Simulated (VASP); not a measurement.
An input for the unnamed code (written as the equivalent of a VASP run, and not itself run):

Unnamed-code input:
```yaml
crystal:
  lattice:
    - [0.0000000, 3.3093900, 3.3093900]
    - [3.3093900, 0.0000000, 3.3093900]
    - [3.3093900, 3.3093900, 0.0000000]
  atoms:
    - { symbol: Sn, position: [0.0000000, 0.0000000, 0.0000000] }
    - { symbol: Sn, position: [0.2500000, 0.2500000, 0.2500000] }
kpoints:
  mp_grid: { grid: [6, 6, 6] }
hamiltonian:
  xc: pbe
  pseudopotentials: { kind: paw }
scf:
  occupations: { method: gaussian, width: 0.05 }
  max_iter: 100
output: { forces: true, stress: true, eigenvalues: true }
```

Problem. Translate this input to VASP (INCAR, KPOINTS, POSCAR, choice of POTCAR).

Solution. This is not unique; one that fits is 
**INCAR**
```
LREAL = .False.   ! projection in real space or not
NELM = 100   ! most electronic steps
ENCUT = 400
LWAVE = .False.
PREC = Accurate
LMAXMIX = 4   ! l cut-off of mixed one-centre charges
LASPH = .True.
GGA = PE
SIGMA = 0.05   ! width (eV)
ISMEAR = 0   ! Gaussian
SYSTEM = Sn
ISIF = 2   ! forces and stress, cell fixed
ALGO = Normal
LCHARG = .False.
EDIFF = 1E-8   ! SCF stop (eV)
```

KPOINTS:
```
Automatic mesh
0
Gamma
6 6 6
0 0 0
```

File POSCAR:
```
Sn
4.6801840
  0.0000000000   0.7071068146   0.7071068146
  0.7071068146   0.0000000000   0.7071068146
  0.7071068146   0.7071068146   0.0000000000
Sn
2
Cartesian
  0.0000000000   0.0000000000   0.0000000000
  0.3535534073   0.3535534073   0.3535534073
```

POTCAR, in this order: Sn_d (PBE.64 set). Program: vasp_std.

What does not carry over: each code has its own PAW files, so the cut-off isn't converted (ENCUT is set for VASP's; basis.ecutwfc is left out, and the unnamed code then takes the one that its files recommend); the unnamed code stops its SCF on the density residual and VASP on the energy change (EDIFF).

The compound is Sn in the diamond structure, grey tin, stable below 13 °C. The cell was not relaxed at this level. The run is one of a series of settings (EDIFF = 1E-8 against the base run), some of them coarse on purpose.
